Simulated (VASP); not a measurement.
# Si (Fd-3m) in VASP: single point with r2SCAN+rVV10

Aim: the single point of Si with r2SCAN+rVV10.

All numbers are computed with VASP 6.6.1; they aren't measurements. Logs are shortened: lines on timing, memory, paths and dates and some standing lists are left out, and cuts for length are marked.

## Step 1: The cell of the first run

Symmetry: Fd-3m, No. 227, cubic system. Conventional cell: a = 5.435 Å, b = 5.435 Å, c = 5.435 Å, α = 90.00°, β = 90.00°, γ = 90.00°. Within 3.1 Å of Si (site symmetry -43m) lie 4 Si at 2.35 Å.

## Step 2: Single point, r2SCAN+rVV10

Contents of POSCAR:

```
Si
1.0
    0.0000000000      2.7176466807      2.7176466807
    2.7176466807      0.0000000000      2.7176466807
    2.7176466807      2.7176466807      0.0000000000
Si
2
Direct
    0.0000000000      0.0000000000      0.0000000000
    0.2500000000      0.2500000000      0.2500000000
```

Contents of INCAR.step1:

```
ALGO = Normal ; EDIFF = 1E-5
ENCUT = 550 ; GGA = PE
GGA_COMPAT = False ; ISMEAR = 0
LASPH = True ; LCHARG = False
LREAL = False ; LWAVE = True
NBANDS = 11 ; NELM = 120
PREC = Accurate ; SIGMA = 0.02
```

Contents of INCAR.step2:

```
ALGO = Normal ; BPARAM = 11.95
CPARAM = 0.0093 ; EDIFF = 1E-6
ENCUT = 550 ; GGA_COMPAT = False
ISIF = 2 ; ISMEAR = 0
ISTART = 1 ; IVDW_NL = 2
LASPH = True ; LCHARG = False
LMIXTAU = True ; LREAL = False
LUSE_VDW = True ; LWAVE = False
METAGGA = R2SCAN ; NBANDS = 11
NELM = 120 ; PREC = Accurate
SIGMA = 0.02
```

Contents of KPOINTS:

```
k-points
0
Gamma
  10 10 10
```

Potentials or basis: VASP PAW PBE potentials, release 64 (Si).

The run is started by

```bash
$ cat potpaw_PBE.64/Si/POTCAR > POTCAR
$ cp INCAR.step1 INCAR
$ mpirun -np 1 vasp_std > vasp.out
$ cp INCAR.step2 INCAR
$ mpirun -np 1 vasp_std > vasp.out
```

OUTCAR:

```text
BPARAM = 11.95
   EDIFF = 1E-6
   ENCUT = 550
   ISIF = 2
   ISMEAR = 0
   ISTART = 1
   IVDW_NL = 2
   LASPH = True
   LREAL = False
   METAGGA = R2SCAN
   NELM = 120
   PREC = Accurate

 ion  position               nearest neighbor table
   1  0.000  0.000  0.000-   2 2.35   2 2.35   2 2.35   2 2.35
   2  0.250  0.250  0.250-   1 2.35   1 2.35   1 2.35   1 2.35

  LATTYP: Found a face centered cubic cell.
 ALAT       =     5.4352933614

  Lattice vectors:

 A1 = (   0.0000000000,   2.7176466807,   2.7176466807)
 A2 = (   2.7176466807,   0.0000000000,   2.7176466807)
 A3 = (   2.7176466807,   2.7176466807,   0.0000000000)

Analysis of symmetry for initial positions (statically):
=====================================================================
 Subroutine PRICEL returns:
 Original cell was already a primitive cell.

 Routine SETGRP: Setting up the symmetry group for a
 face centered cubic supercell.

 Subroutine GETGRP returns: Found 48 space group operations
 (whereof 24 operations were pure point group operations)
 out of a pool of 48 trial point group operations.

The static configuration has the point symmetry T_d .
 The point group associated with its full space group is O_h .

Analysis of symmetry for dynamics (positions and initial velocities):
=====================================================================
 Subroutine PRICEL returns:
 Original cell was already a primitive cell.

 Routine SETGRP: Setting up the symmetry group for a
 face centered cubic supercell.

 Subroutine GETGRP returns: Found 48 space group operations
 (whereof 24 operations were pure point group operations)
 out of a pool of 48 trial point group operations.

The dynamic configuration has the point symmetry T_d .
 The point group associated with its full space group is O_h .

 Subroutine INISYM returns: Found 48 space group operations
 (whereof 24 operations are pure point group operations),
 and found     1 'primitive' translations

----------------------------------------------------------------------------------------

                                     Primitive cell

  volume of cell :      40.1429

  direct lattice vectors                    reciprocal lattice vectors
     0.000000000  2.717646681  2.717646681    -0.183982710  0.183982710  0.183982710
     2.717646681  0.000000000  2.717646681     0.183982710 -0.183982710  0.183982710
     2.717646681  2.717646681  0.000000000     0.183982710  0.183982710 -0.183982710

  length of vectors
     3.843332794  3.843332794  3.843332794     0.318667401  0.318667401  0.318667401

  position of ions in fractional coordinates (direct lattice)
     0.000000000  0.000000000  0.000000000
     0.250000000  0.250000000  0.250000000

  ion indices of the primitive-cell ions
   primitive index   ion index
                 1           1
                 2           2

----------------------------------------------------------------------------------------

 KPOINTS: k-points

Automatic generation of k-mesh.
 Grid dimensions read from file:
 generate k-points for:   10   10   10

 Generating k-lattice:

  Cartesian coordinates                     Fractional coordinates (reciprocal lattice)
    -0.018398271  0.018398271  0.018398271     0.100000000  0.000000000  0.000000000
     0.018398271 -0.018398271  0.018398271     0.000000000  0.100000000  0.000000000
     0.018398271  0.018398271 -0.018398271     0.000000000  0.000000000  0.100000000

  Length of vectors
     0.031866740  0.031866740  0.031866740

  Shift w.r.t. Gamma in fractional coordinates (k-lattice)
     0.000000000  0.000000000  0.000000000

 Subroutine IBZKPT returns following result:
 ===========================================

 Found     47 irreducible k-points:

 Following reciprocal coordinates:
            Coordinates               Weight
  0.000000  0.000000  0.000000      1.000000
  0.100000  0.000000  0.000000      8.000000
  0.200000  0.000000  0.000000      8.000000
  0.300000  0.000000  0.000000      8.000000
  0.400000  0.000000  0.000000      8.000000
  0.500000  0.000000  0.000000      4.000000
[... 16 lines left out ...]
  0.300000  0.300000  0.000000      6.000000
  0.400000  0.300000  0.000000     24.000000
 [... further k-points ...]
   k-points           NKPTS =     47   k-points in BZ     NKDIM =     47   number of bands    NBANDS=     11
   number of dos      NEDOS =    301   number of ions     NIONS =      2
   total plane-waves  NPLWV =  27000
   dimension x,y,z NGX =    30 NGY =   30 NGZ =   30
   dimension x,y,z NGXF=    60 NGYF=   60 NGZF=   60
   ions per type =               2
   NGX,Y,Z   is equivalent  to a cutoff of  12.98, 12.98, 12.98 a.u.
   NGXF,Y,Z  is equivalent  to a cutoff of  25.95, 25.95, 25.95 a.u.
 SYSTEM =  unknown system
   PREC   = accura    normal or accurate (medium, high low for compatibility)
   ISTART =      1    job   : 0-new  1-cont  2-samecut
   ICHARG =      0    charge: 1-file 2-atom 10-const
   ISPIN  =      1    spin polarized calculation?
   LNONCOLLINEAR =      F non collinear calculations
   LSORBIT =      F    spin-orbit coupling
   LASPH  =      T    aspherical Exc in radial PAW
   ENCUT  =  550.0 eV  40.42 Ry    6.36 a.u.   7.35  7.35  7.35*2*pi/ulx,y,z
   NELM   =    120;   NELMIN=  2; NELMDL=  0     # of ELM steps
   EDIFF  = 0.1E-05   stopping-criterion for ELM
   LREAL  =      F    real-space projection
   EDIFFG = 0.1E-04   stopping-criterion for IOM
   NSW    =      0    number of steps for IOM
   IBRION =     -1    ionic relax: 0-MD 1-quasi-New 2-CG
   NFREE  =      0    steps in history (QN), initial steepest desc. (CG)
   ISIF   =      2    stress and relaxation
   ISYM   =      2    0-nonsym 1-usesym 2-fastsym
   POTIM  = 0.5000    time-step for ionic-motion
   TEBEG  =    0.0;   TEEND  =   0.0 temperature during run
   PSTRESS=    0.0 pullay stress
   NELECT =       8.0000    total number of electrons
   NUPDOWN=      -1.0000    fix difference up-down
   EMIN   =  10.00;   EMAX   =-10.00  energy-range for DOS
   EFERMI =   0.00;   METHOD = LEGACY
   ISMEAR =     0;   SIGMA  =   0.02  broadening in eV -4-tet -1-fermi 0-gaus
   EFERMI_NEDOS =   21; number of points for ismear=-14 and -15
   IALGO  =     38    algorithm
   IMIX   =      4    mixing-type and parameters
     AMIX     =   0.40;   BMIX     =  1.00
     AMIX_MAG =   1.60;   BMIX_MAG =  1.00
  volume/ion in A,a.u.               =      20.07       135.45
  Fermi-wavevector in a.u.,A,eV,Ry     =   0.956244  1.807038 12.441190  0.914402
  Thomas-Fermi vector in A             =   2.085154
   LORBIT       =      0    0 simple, 1 ext, 2 COOP (PROOUT), +10 PAW based schemes
   METAGGA = R2SCAN    functional components
   LHFCALC =     F    Hartree Fock is set to
   AEXX    =    0.0000 exact exchange contribution
   IVDW_NL    =     2    kernel type
   BPARAM     =11.9500
   IVDW    =     0    specifies the selected vdW correction
   LEPSILON=     F    determine dielectric tensor
   LRPA    =     F    only Hartree local field effects (RPA)
 non-spin polarized calculation
 Gauss-broadening in eV      SIGMA  =   0.02
  energy-cutoff  :      550.00
  volume of cell :       40.14
 maximum number of plane-waves:      1243
 NGX is ok and might be reduce to    30
   NGX = 15   NGY = 15   NGZ = 15

 number of electron       8.0000001 magnetization

 Free energy of the ion-electron system (eV)
  ---------------------------------------------------
  ext. energy  EPLUGINS =         0.00000000
  ---------------------------------------------------
  free energy    TOTEN  =       -17.40380528 eV

  energy without entropy =      -17.40380528  energy(sigma->0) =      -17.40380528

 E-fermi :   5.8346     XC(G=0):  -9.8834

 val. band max:        5.7111974653   @ k =   0.0000   0.0000   0.0000
 cond. band min:       6.4608523423   @ k =   0.4000   0.4000   0.0000
 fundamental gap:      0.7496548769
 Fermi energy:         5.8346032940

 k-point     1 :       0.0000    0.0000    0.0000
  band No.  band energies     occupation
      1      -6.8078      2.00000
      2       5.7112      2.00000
      3       5.7112      2.00000
      4       5.7112      2.00000
      5       8.4598      0.00000
      6       8.4598      0.00000
      7       8.4598      0.00000
      8       9.6621      0.00000
      9      13.8302      0.00000
     10      13.8302      0.00000
     11      14.3143      0.00000

 k-point     2 :       0.1000    0.0000    0.0000
  band No.  band energies     occupation
      1      -6.6701      2.00000
      2       4.5425      2.00000
      3       5.5017      2.00000
      4       5.5017      2.00000
      5       8.5474      0.00000
      6       8.7691      0.00000
      7       8.7691      0.00000
      8      10.5400      0.00000
      9      13.4721      0.00000
     10      13.4721      0.00000
     11      14.8598      0.00000

 k-point     3 :       0.2000    0.0000    0.0000
  band No.  band energies     occupation
      1      -6.2635      2.00000
      2       2.6004      2.00000
      3       5.0983      2.00000
      4       5.0983      2.00000
      5       8.2395      0.00000
      6       9.3080      0.00000
      7       9.3080      0.00000
      8      12.3388      0.00000
      9      13.1598      0.00000
     10      13.1598      0.00000
     11      15.5061      0.00000
[... 267 lines left out ...]
 k-point    23 :       0.3000    0.3000    0.0000
  band No.  band energies     occupation
      1      -5.1774      2.00000
      2       1.1482      2.00000
      3       3.3579      2.00000
      4       3.3579      2.00000
      5       6.7455      0.00000
      6       8.3774      0.00000
      7      12.8113      0.00000
      8      12.8113      0.00000
      9      15.5852      0.00000
     10      15.6755      0.00000
     11      18.9607      0.00000

 k-point    24 :       0.4000    0.3000    0.0000
  band No.  band energies     occupation
      1      -4.5321      2.00000
      2       0.0849      2.00000
      3       2.7143      2.00000
      4       3.1410      2.00000
      5       6.9422      0.00000
      6       8.1957      0.00000
      7      13.1631      0.00000
      8      13.2478      0.00000
      9      16.7653      0.00000
     10      17.2978      0.00000
     11      18.6394      0.00000

 [... further k-points ...]

------------------------ aborting loop because EDIFF is reached ----------------------------------------

  FORCE on cell =-STRESS in cart. coord.  units (eV):
  Direction    XX          YY          ZZ          XY          YZ          ZX
  --------------------------------------------------------------------------------------
  -------------------------------------------------------------------------------------
  Total       -0.0521446     -0.0521446     -0.0521446     -0.0000000     -0.0000000      0.0000000
  in kB       -2.0811855     -2.0811855     -2.0811855     -0.0000000     -0.0000000      0.0000000
  external PRESSURE =      -2.0811855 kB  Pullay stress =       0.0000000 kB

 VOLUME and BASIS-vectors are now :
 -----------------------------------------------------------------------------
  energy-cutoff  :      550.00
  volume of cell :       40.14
      direct lattice vectors                 reciprocal lattice vectors
     0.000000000  2.717646681  2.717646681    -0.183982710  0.183982710  0.183982710
     2.717646681  0.000000000  2.717646681     0.183982710 -0.183982710  0.183982710
     2.717646681  2.717646681  0.000000000     0.183982710  0.183982710 -0.183982710

 POSITION                                       TOTAL-FORCE (eV/Angst)
 -----------------------------------------------------------------------------------
      0.00000      0.00000      0.00000         0.000000      0.000000      0.000000
      1.35882      1.35882      1.35882        -0.000000     -0.000000     -0.000000
 -----------------------------------------------------------------------------------
    total drift:                               -0.000000     -0.000000     -0.000000

  FREE ENERGIE OF THE ION-ELECTRON SYSTEM (eV)
  ---------------------------------------------------
  free  energy   TOTEN  =       -17.4038052751 eV

  energy  without entropy=      -17.4038052751  energy(sigma->0) =      -17.40380528
```

It took 91 s on 1 thread of AMD EPYC 7R43 (Zen 3), shared host; peak memory 0.25 GiB.

What came out:

* Free energy: -17.4038 eV
* Pressure: -0.2 GPa
* Band gap on the k mesh: 0.75 eV, indirect (least direct gap 2.75 eV)

Caveat: the PAW data sets were made with another functional, which shifts forces and pressure a little. r2SCAN opens gaps a little over a GGA but as a rule still falls short of measured ones.
